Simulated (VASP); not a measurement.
# SrCd (Pm-3m) in VASP: further runs

SrCd is run at these levels: r2SCAN; tasks: single point.

All numbers are computed with VASP 6.6.1; they aren't measurements. Logs are shortened: lines on timing, memory, paths and dates and some standing lists are left out, and cuts for length are marked.

## 1. The cell of the first run

It takes space group Pm-3m (No. 221, cubic). Conventional cell: a = 3.300 Å, b = 3.300 Å, c = 3.300 Å, α = 90.00°, β = 90.00°, γ = 90.00°. Within 3.8 Å of Sr (site symmetry m-3m) lie 8 Cd at 2.86 Å and 6 Sr at 3.30 Å. Within 3.8 Å of Cd (site symmetry m-3m) lie 8 Sr at 2.86 Å and 6 Cd at 3.30 Å.

## 2. Single point, r2SCAN

POSCAR

```
SrCd
1.0
    3.2998306358      0.0000000000      0.0000000000
    0.0000000000      3.2998306358      0.0000000000
    0.0000000000      0.0000000000      3.2998306358
Sr Cd
1 1
Direct
    0.0000000000      0.0000000000      0.0000000000
    0.5000000000      0.5000000000      0.5000000000
```

INCAR.step1

```
SYSTEM = SrCd
PREC = Accurate ; ENCUT = 520
ISMEAR = -1 ; SIGMA = 0.05
LREAL = .False. ; LASPH = .True.
NELM = 100 ; NBANDS = 18
GGA = PE ; ALGO = Normal
EDIFF = 1E-4 ; LWAVE = .True.
LCHARG = .False.
```

INCAR.step2

```
SYSTEM = SrCd
PREC = Accurate ; ENCUT = 520
EDIFF = 1E-7 ; ISMEAR = -1
SIGMA = 0.05 ; LREAL = .False.
LASPH = .True. ; NELM = 100
ALGO = Normal ; ISIF = 2
LWAVE = .False. ; LCHARG = .True.
METAGGA = R2SCAN ; LMIXTAU = .True.
LELF = .True. ; LVHAR = .True.
NBANDS = 18 ; ISTART = 1
```

KPOINTS

```
regular mesh
0
Gamma
  7 7 7
  0 0 0
```

Potentials or basis: VASP PAW PBE potentials, release 64 (Sr_sv, Cd).

On the command line:

```
$ cat potpaw_PBE.64/Sr_sv/POTCAR potpaw_PBE.64/Cd/POTCAR > POTCAR
$ cp INCAR.step1 INCAR
$ mpirun -np 1 vasp_std > vasp.out
$ cp INCAR.step2 INCAR
$ mpirun -np 1 vasp_std > vasp.out
```

OUTCAR:

```text
SYSTEM = SrCd
   PREC = Accurate
   ENCUT = 520
   EDIFF = 1E-7
   ISMEAR = -1
   LREAL = .False.
   LASPH = .True.
   NELM = 100
   ISIF = 2
   METAGGA = R2SCAN
   ISTART = 1

 ion  position               nearest neighbor table
   1  0.000  0.000  0.000-   2 2.86   2 2.86   2 2.86   2 2.86   2 2.86   2 2.86   2 2.86   2 2.86

   2  0.500  0.500  0.500-   1 2.86   1 2.86   1 2.86   1 2.86   1 2.86   1 2.86   1 2.86   1 2.86

  LATTYP: Found a simple cubic cell.
 ALAT       =     3.2998306358

  Lattice vectors:

 A1 = (   3.2998306358,   0.0000000000,   0.0000000000)
 A2 = (   0.0000000000,   3.2998306358,   0.0000000000)
 A3 = (   0.0000000000,   0.0000000000,   3.2998306358)

Analysis of symmetry for initial positions (statically):
=====================================================================
 Subroutine PRICEL returns:
 Original cell was already a primitive cell.

 Routine SETGRP: Setting up the symmetry group for a
 simple cubic supercell.

 Subroutine GETGRP returns: Found 48 space group operations
 (whereof 48 operations were pure point group operations)
 out of a pool of 48 trial point group operations.

The static configuration has the point symmetry O_h .

Analysis of symmetry for dynamics (positions and initial velocities):
=====================================================================
 Subroutine PRICEL returns:
 Original cell was already a primitive cell.

 Routine SETGRP: Setting up the symmetry group for a
 simple cubic supercell.

 Subroutine GETGRP returns: Found 48 space group operations
 (whereof 48 operations were pure point group operations)
 out of a pool of 48 trial point group operations.

The dynamic configuration has the point symmetry O_h .

 Subroutine INISYM returns: Found 48 space group operations
 (whereof 48 operations are pure point group operations),
 and found     1 'primitive' translations

----------------------------------------------------------------------------------------

                                     Primitive cell

  volume of cell :      35.9315

  direct lattice vectors                    reciprocal lattice vectors
     3.299830636  0.000000000  0.000000000     0.303045856  0.000000000  0.000000000
     0.000000000  3.299830636  0.000000000     0.000000000  0.303045856  0.000000000
     0.000000000  0.000000000  3.299830636     0.000000000  0.000000000  0.303045856

  length of vectors
     3.299830636  3.299830636  3.299830636     0.303045856  0.303045856  0.303045856

  position of ions in fractional coordinates (direct lattice)
     0.000000000  0.000000000  0.000000000
     0.500000000  0.500000000  0.500000000

  ion indices of the primitive-cell ions
   primitive index   ion index
                 1           1
                 2           2

----------------------------------------------------------------------------------------

 KPOINTS: regular mesh

Automatic generation of k-mesh.
 Grid dimensions read from file:
 generate k-points for:    7    7    7

 Generating k-lattice:

  Cartesian coordinates                     Fractional coordinates (reciprocal lattice)
     0.043292265  0.000000000  0.000000000     0.142857143  0.000000000  0.000000000
     0.000000000  0.043292265  0.000000000     0.000000000  0.142857143  0.000000000
     0.000000000  0.000000000  0.043292265     0.000000000  0.000000000  0.142857143

  Length of vectors
     0.043292265  0.043292265  0.043292265

  Shift w.r.t. Gamma in fractional coordinates (k-lattice)
     0.000000000  0.000000000  0.000000000

 Subroutine IBZKPT returns following result:
 ===========================================

 Found     20 irreducible k-points:

 Following reciprocal coordinates:
            Coordinates               Weight
  0.000000  0.000000  0.000000      1.000000
  0.142857  0.000000  0.000000      6.000000
  0.285714  0.000000  0.000000      6.000000
  0.428571  0.000000  0.000000      6.000000
  0.142857  0.142857  0.000000     12.000000
  0.285714  0.142857  0.000000     24.000000
[... 12 lines left out ...]
  0.428571  0.428571  0.285714     24.000000
  0.428571  0.428571  0.428571      8.000000
   k-points           NKPTS =     20   k-points in BZ     NKDIM =     20   number of bands    NBANDS=     18
   number of dos      NEDOS =    301   number of ions     NIONS =      2
   total plane-waves  NPLWV =  21952
   dimension x,y,z NGX =    28 NGY =   28 NGZ =   28
   dimension x,y,z NGXF=    56 NGYF=   56 NGZF=   56
   ions per type =               1   1
   NGX,Y,Z   is equivalent  to a cutoff of  14.11, 14.11, 14.11 a.u.
   NGXF,Y,Z  is equivalent  to a cutoff of  28.21, 28.21, 28.21 a.u.
 SYSTEM =  SrCd
   PREC   = accura    normal or accurate (medium, high low for compatibility)
   ISTART =      1    job   : 0-new  1-cont  2-samecut
   ICHARG =      0    charge: 1-file 2-atom 10-const
   ISPIN  =      1    spin polarized calculation?
   LNONCOLLINEAR =      F non collinear calculations
   LSORBIT =      F    spin-orbit coupling
   LASPH  =      T    aspherical Exc in radial PAW
   ENCUT  =  520.0 eV  38.22 Ry    6.18 a.u.   6.14  6.14  6.14*2*pi/ulx,y,z
   NELM   =    100;   NELMIN=  2; NELMDL=  0     # of ELM steps
   EDIFF  = 0.1E-06   stopping-criterion for ELM
   LREAL  =      F    real-space projection
   EDIFFG = 0.1E-05   stopping-criterion for IOM
   NSW    =      0    number of steps for IOM
   IBRION =     -1    ionic relax: 0-MD 1-quasi-New 2-CG
   NFREE  =      0    steps in history (QN), initial steepest desc. (CG)
   ISIF   =      2    stress and relaxation
   ISYM   =      2    0-nonsym 1-usesym 2-fastsym
   POTIM  = 0.5000    time-step for ionic-motion
   TEBEG  =    0.0;   TEEND  =   0.0 temperature during run
   PSTRESS=    0.0 pullay stress
   NELECT =      22.0000    total number of electrons
   NUPDOWN=      -1.0000    fix difference up-down
   EMIN   =  10.00;   EMAX   =-10.00  energy-range for DOS
   EFERMI =   0.00;   METHOD = LEGACY
   ISMEAR =    -1;   SIGMA  =   0.05  broadening in eV -4-tet -1-fermi 0-gaus
   EFERMI_NEDOS =   21; number of points for ismear=-14 and -15
   IALGO  =     38    algorithm
   IMIX   =      4    mixing-type and parameters
     AMIX     =   0.40;   BMIX     =  1.00
     AMIX_MAG =   1.60;   BMIX_MAG =  1.00
  volume/ion in A,a.u.               =      17.97       121.24
  Fermi-wavevector in a.u.,A,eV,Ry     =   1.390136  2.626977 26.292975  1.932479
  Thomas-Fermi vector in A             =   2.514100
   LORBIT       =      0    0 simple, 1 ext, 2 COOP (PROOUT), +10 PAW based schemes
   METAGGA = R2SCAN    functional components
   LHFCALC =     F    Hartree Fock is set to
   AEXX    =    0.0000 exact exchange contribution
   IVDW    =     0    specifies the selected vdW correction
   LEPSILON=     F    determine dielectric tensor
   LRPA    =     F    only Hartree local field effects (RPA)
 non-spin polarized calculation
  energy-cutoff  :      520.00
  volume of cell :       35.93
 maximum number of plane-waves:       979
 NGX is ok and might be reduce to    28
   NGX = 13   NGY = 13   NGZ = 13

 number of electron      22.0000004 magnetization

 Free energy of the ion-electron system (eV)
  ---------------------------------------------------
  ext. energy  EPLUGINS =         0.00000000
  ---------------------------------------------------
  free energy    TOTEN  =       -32.50188965 eV

  energy without entropy =      -32.48563616  energy(sigma->0) =      -32.49376291

 E-fermi :   6.1456     XC(G=0): -12.7270

 val. band max:        6.0975394176   @ k =   0.2857   0.1429   0.0000
 cond. band min:       6.1499501326   @ k =   0.4286   0.4286   0.1429
 fundamental gap:      0.0524107150
 Fermi energy:         6.1455936031

 k-point     1 :       0.0000    0.0000    0.0000
  band No.  band energies     occupation
      1     -30.6246      2.00000
      2     -11.7418      2.00000
      3     -11.7418      2.00000
      4     -11.7418      2.00000
      5      -4.8340      2.00000
      6      -4.8340      2.00000
[... 10 lines left out ...]
     17      13.8879      0.00000
     18      13.8879      0.00000

 k-point     2 :       0.1429    0.0000    0.0000
  band No.  band energies     occupation
      1     -30.5974      2.00000
      2     -12.0651      2.00000
      3     -11.7345      2.00000
      4     -11.7345      2.00000
      5      -4.8010      2.00000
      6      -4.6622      2.00000
[... 10 lines left out ...]
     17      15.9718      0.00000
     18      15.9718      0.00000

 k-point     3 :       0.2857    0.0000    0.0000
  band No.  band energies     occupation
      1     -30.5356      2.00000
      2     -12.7125      2.00000
      3     -11.7184      2.00000
      4     -11.7184      2.00000
      5      -4.7257      2.00000
      6      -4.2775      2.00000
[... 10 lines left out ...]
     17      17.1290      0.00000
     18      18.2295      0.00000

 k-point     4 :       0.4286    0.0000    0.0000
  band No.  band energies     occupation
      1     -30.4851      2.00000
      2     -13.1737      2.00000
      3     -11.7058      2.00000
      4     -11.7058      2.00000
      5      -4.6641      2.00000
      6      -3.9665      2.00000
[... 291 lines left out ...]
      4     -12.3327      2.00000
      5      -4.3475      2.00000
      6      -4.1575      2.00000
[... 10 lines left out ...]
     17      16.9683      0.00000
     18      19.4491      0.00000

 k-point    19 :       0.4286    0.4286    0.2857
  band No.  band energies     occupation
      1     -30.2921      2.00000
      2     -12.7530      2.00000
      3     -12.7471      2.00000
      4     -12.3194      2.00000
      5      -4.2397      2.00000
      6      -4.0917      2.00000
[... 10 lines left out ...]
     17      16.8679      0.00000
     18      19.2867      0.00000

 k-point    20 :       0.4286    0.4286    0.4286
  band No.  band energies     occupation
      1     -30.2483      2.00000
      2     -12.7286      2.00000
      3     -12.7286      2.00000
      4     -12.7143      2.00000
      5      -4.0527      2.00000
      6      -3.9397      2.00000
[... 10 lines left out ...]
     17      17.8888      0.00000
     18      17.8888      0.00000

------------------------ aborting loop because EDIFF is reached ----------------------------------------

  FORCE on cell =-STRESS in cart. coord.  units (eV):
  Direction    XX          YY          ZZ          XY          YZ          ZX
  --------------------------------------------------------------------------------------
  -------------------------------------------------------------------------------------
  Total       13.7451038     13.7451038     13.7451038      0.0000000     -0.0000000      0.0000000
  in kB      612.8915823    612.8915823    612.8915823      0.0000000     -0.0000000      0.0000000
  external PRESSURE =     612.8915823 kB  Pullay stress =       0.0000000 kB

 VOLUME and BASIS-vectors are now :
 -----------------------------------------------------------------------------
  energy-cutoff  :      520.00
  volume of cell :       35.93
      direct lattice vectors                 reciprocal lattice vectors
     3.299830636  0.000000000  0.000000000     0.303045856  0.000000000  0.000000000
     0.000000000  3.299830636  0.000000000     0.000000000  0.303045856  0.000000000
     0.000000000  0.000000000  3.299830636     0.000000000  0.000000000  0.303045856

 POSITION                                       TOTAL-FORCE (eV/Angst)
 -----------------------------------------------------------------------------------
      0.00000      0.00000      0.00000         0.000000      0.000000      0.000000
      1.64992      1.64992      1.64992         0.000000      0.000000      0.000000
 -----------------------------------------------------------------------------------
    total drift:                                0.000000      0.000000      0.000000

  FREE ENERGIE OF THE ION-ELECTRON SYSTEM (eV)
  ---------------------------------------------------
  free  energy   TOTEN  =       -32.5018896547 eV

  energy  without entropy=      -32.4856361628  energy(sigma->0) =      -32.49376291
```

Wall time 38 s (1 thread of Intel Xeon 6975P-C (Granite Rapids), shared host); peak memory 0.16 GiB.

What came out:

- Free energy: -32.5019 eV
- Pressure: 61.3 GPa
- Band gap on the k mesh: zero (bands 11 and 12 overlap by 3.66 eV)

Caveat: the cell stands under pressure; the PAW data sets were made with another functional, which shifts forces and pressure a little.

[end of part 1 of 2]

The gap in the log of VASP goes by the Fermi energy; the results here count the filled bands.